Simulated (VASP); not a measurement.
All values below come from PBEsol GGA, VASP's PBE PAW potentials (set 64) (plane waves; VASP).

The input files of a VASP run:

KPOINTS:
```
Automatic mesh
0
Gamma
6 6 4
0 0 0
```

### INCAR
```
ALGO  =  Normal
EDIFF  =  1E-7
ENCUT  =  480
GGA  =  PS
ISIF  =  2
ISMEAR  =  0
LASPH  =  .TRUE.
LCHARG  =  .FALSE.
LMAXMIX  =  4
LREAL  =  .FALSE.
LWAVE  =  .FALSE.
NELM  =  100
PREC  =  Accurate
SIGMA  =  0.05
SYSTEM  =  ZrS2
```

**POSCAR**
```
ZrS2
3.6115330
  0.5000000276  -0.8660254576   0.0000000000
  0.5000000276   0.8660254576   0.0000000000
  0.0000000000   0.0000000000   1.6049907876
Zr S
1 2
Cartesian
  0.0000000000   0.0000000000   0.0000000000
  0.5000000276   0.2886757299   0.4004315305
  0.5000000276  -0.2886757299   1.2045592571
```

POTCAR, in this order: Zr_sv S (PBE.64 set). Program: vasp_std.

The run wrote:

OUTCAR:
```
 ion  position               nearest neighbor table
   1  0.000  0.000  0.000-   2 2.54   3 2.54   3 2.54   2 2.54   3 2.54   2 2.54
   2  0.333  0.667  0.249-   1 2.54   1 2.54   1 2.54
   3  0.667  0.333  0.751-   1 2.54   1 2.54   1 2.54
  LATTYP: Found a hexagonal cell.
 ALAT       =     3.6115332182
 C/A-ratio  =     1.6049906906
 Subroutine PRICEL returns:
 Original cell was already a primitive cell.
 Subroutine GETGRP returns: Found 12 space group operations
The static configuration has the point symmetry D_3d.
The dynamic configuration has the point symmetry D_3d.
 Subroutine INISYM returns: Found 12 space group operations
 Subroutine IBZKPT returns following result:
 Found     24 irreducible k-points:

 Following reciprocal coordinates:
            Coordinates               Weight
  0.000000  0.000000  0.000000      1.000000
  0.166667 -0.000000  0.000000      6.000000
  0.333333 -0.000000  0.000000      6.000000
  0.500000 -0.000000  0.000000      3.000000
  0.166667  0.166667  0.000000      6.000000
  0.333333  0.166667  0.000000     12.000000
  0.333333  0.333333  0.000000      2.000000
...
```

**OSZICAR**
```
       N       E                     dE             d eps       ncg     rms          rms(c)
DAV:   1     0.171451263549E+03    0.17145E+03   -0.11796E+04   768   0.131E+03
DAV:   2    -0.148739427102E+02   -0.18633E+03   -0.18395E+03  1024   0.308E+02
DAV:   3    -0.241962308623E+02   -0.93223E+01   -0.93082E+01  1336   0.666E+01
DAV:   4    -0.244403867279E+02   -0.24416E+00   -0.24409E+00  1088   0.915E+00
DAV:   5    -0.244445238460E+02   -0.41371E-02   -0.41370E-02  1232   0.106E+00    0.183E+01
DAV:   6    -0.226249614196E+02    0.18196E+01   -0.73389E+00   928   0.157E+01    0.879E+00
DAV:   7    -0.225424134038E+02    0.82548E-01   -0.66442E-01  1152   0.488E+00    0.349E+00
DAV:   8    -0.225428413913E+02   -0.42799E-03   -0.68031E-02  1056   0.180E+00    0.848E-01
DAV:   9    -0.225424036794E+02    0.43771E-03   -0.80065E-03  1024   0.680E-01    0.391E-01
DAV:  10    -0.225425390610E+02   -0.13538E-03   -0.16086E-03  1104   0.304E-01    0.155E-01
DAV:  11    -0.225425009166E+02    0.38144E-04   -0.14446E-04  1024   0.879E-02    0.423E-02
DAV:  12    -0.225425157051E+02   -0.14789E-04   -0.39585E-05   976   0.439E-02    0.186E-02
DAV:  13    -0.225425148729E+02    0.83220E-06   -0.22744E-06  1120   0.882E-03    0.830E-03
DAV:  14    -0.225425150478E+02   -0.17489E-06   -0.95034E-07  1072   0.566E-03    0.152E-03
DAV:  15    -0.225425150671E+02   -0.19247E-07   -0.73011E-08   656   0.163E-03
   1 F= -.22542515E+02 E0= -.22542515E+02  d E =-.978227E-13
```

**OUTCAR**
```
------------------------ aborting loop because EDIFF is reached ----------------------------------------
  FORCE on cell =-STRESS in cart. coord.  units (eV):
  Direction    XX          YY          ZZ          XY          YZ          ZX
  --------------------------------------------------------------------------------------
  Total        0.6731712      0.6731712      0.5882601      0.0000000     -0.0000000      0.0000000
  in kB       16.4724479     16.4724481     14.3946794      0.0000000     -0.0000000      0.0000000
  external PRESSURE =      15.7798585 kB  Pullay stress =       0.0000000 kB
  volume of cell :       65.48
      direct lattice vectors                 reciprocal lattice vectors
     1.805766600 -3.127679519  0.000000000     0.276890712 -0.159862926  0.000000000
     1.805766600  3.127679519  0.000000000     0.276890712  0.159862926  0.000000000
     0.000000000  0.000000000  5.796477194     0.000000000  0.000000000  0.172518577
 POSITION                                       TOTAL-FORCE (eV/Angst)
 -----------------------------------------------------------------------------------
      0.00000      0.00000      0.00000         0.000000     -0.000000     -0.000000
      1.80577      1.04256      1.44617         0.000000      0.000000      0.160527
      1.80577     -1.04256      4.35031        -0.000000     -0.000000     -0.160527
 -----------------------------------------------------------------------------------
    total drift:                               -0.000000      0.000000      0.000000
  FREE ENERGIE OF THE ION-ELECTRON SYSTEM (eV)
  ---------------------------------------------------
  free  energy   TOTEN  =       -22.5425150671 eV

  energy  without entropy=      -22.5425150671  energy(sigma->0) =      -22.54251507
```
(Selected blocks of OUTCAR.)

OUTCAR:
```
 val. band max:        5.0488427389   @ k =   0.0000   0.0000   0.0000

 cond. band min:       5.7528990905   @ k =   0.5000  -0.0000   0.5000


 Fermi energy:         5.2802390934

 k-point     1 :       0.0000    0.0000    0.0000
  band No.  band energies     occupation
      1     -43.7644      2.00000
      2     -21.9006      2.00000
      3     -21.7169      2.00000
      4     -21.7169      2.00000
      5      -7.8920      2.00000
      6      -6.2525      2.00000
      7       0.2784      2.00000
      8       2.1191      2.00000
      9       2.1191      2.00000
     10       4.9424      2.00000
     11       4.9424      2.00000
     12       5.0488      2.00000
     13       6.5296      0.00000
     14       6.5296      0.00000
     15       7.2602      0.00000
     16       9.9706      0.00000

 k-point     2 :       0.1667   -0.0000    0.0000
  band No.  band energies     occupation
      1     -43.7583      2.00000
      2     -21.8828      2.00000
      3     -21.7987      2.00000
      4     -21.7343      2.00000
      5      -7.5912      2.00000
      6      -6.3319      2.00000
      7       0.6810      2.00000
      8       1.8770      2.00000
      9       2.2868      2.00000
     10       3.3874      2.00000
     11       4.2865      2.00000
     12       4.9348      2.00000
     13       6.5363      0.00000
     14       7.2900      0.00000
     15       7.6057      0.00000
     16       9.6544      0.00000

 k-point     3 :       0.3333   -0.0000    0.0000
  band No.  band energies     occupation
      1     -43.7461      2.00000
      2     -21.9588      2.00000
      3     -21.8456      2.00000
      4     -21.7689      2.00000
      5      -6.9651      2.00000
      6      -6.4382      2.00000
      7       1.1344      2.00000
      8       1.6936      2.00000
      9       2.0946      2.00000
     10       2.4681      2.00000
     11       3.7748      2.00000
     12       3.8629      2.00000
     13       6.1547      0.00000
...
```

Without a dispersion term in the relaxation, distances and binding between the weakly bound layers, chains or molecules are unreliable, and so is what depends on them.

The compound is ZrS2 in the 1T layered structure. This cell was strained or had an atom moved on purpose.
